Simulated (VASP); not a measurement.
These are PBEsol GGA, VASP's PBE PAW potentials (set 64) (plane waves; VASP) values and carry that method's errors.

VASP input:

**POSCAR**
```
HfO2(110) slab
1.0
  3.5503446550   0.0000000000   0.0000000000
  0.0000000000   5.0209461890   0.0000000000
  0.0000000000   0.0000000000  25.4766634642
Hf O
6 12
Cart
  0.0000000000   0.0000000000   8.5352726083
  1.7751723275   2.5104730945   9.8612102409
  0.0000000000   0.0000000000  11.9782865940
  1.7751723275   2.5104730945  13.4983768702
  0.0000000000   0.0000000000  15.6154532233
  1.7751723275   2.5104730945  16.9413908559
  1.7751723275   1.2053887637   8.2581797366
  0.0000000000   1.2720632994  10.0792747662
  0.0000000000   3.7488828896  10.0792747662
  1.7751723275   3.8155574253   8.2581797366
  1.7751723275   1.2460804738  11.8383424511
  3.5503446550   1.2643926207  13.6383210131
  0.0000000000   3.7565535683  13.6383210131
  1.7751723275   3.7748657152  11.8383424511
  1.7751723275   1.2384097951  15.3973886980
  0.0000000000   1.3050843308  17.2184837276
  0.0000000000   3.7158618582  17.2184837276
  1.7751723275   3.7825363939  15.3973886980
```

### INCAR
```
SYSTEM = HfO2(110) slab
PREC = Normal
ENCUT = 450
EDIFF = 1E-6
NELM = 100
ALGO = Normal
LREAL = Auto
LASPH = .TRUE.
ISMEAR = 0
SIGMA = 0.05
GGA = PS
LMAXMIX = 6
LWAVE = .FALSE.
LCHARG = .FALSE.
NELMIN = 4
LDIPOL = .TRUE.
IDIPOL = 3
DIPOL = 0.5 0.5 0.5
LVHAR = .TRUE.
LORBIT = 11
```

### KPOINTS
```
Automatic mesh
0
Gamma
6 4 1
0 0 0
```

POTCAR, in this order: Hf_pv O (PBE.64 set). Program: vasp_std. Read from the step before: WAVECAR.

Question: What will the output report for the number of irreducible k-points (NKPTS), largest plane-wave count, number of space-group operations, FFT grid (NGX, NGY, NGZ)?

Answer: 
```json
{
  "number of irreducible k-points (NKPTS)": "12",
  "largest_plane_wave_count": "9928",
  "number_of_space_group_operations": "8",
  "FFT grid (NGX, NGY, NGZ)": "18 × 28 × 140"
}
```

The cell is a thin slab with vacuum, built from HfO2 (fluorite, the high-temperature cubic form, which is unstable at 0 K; the monoclinic form is the stable one): (110) face.
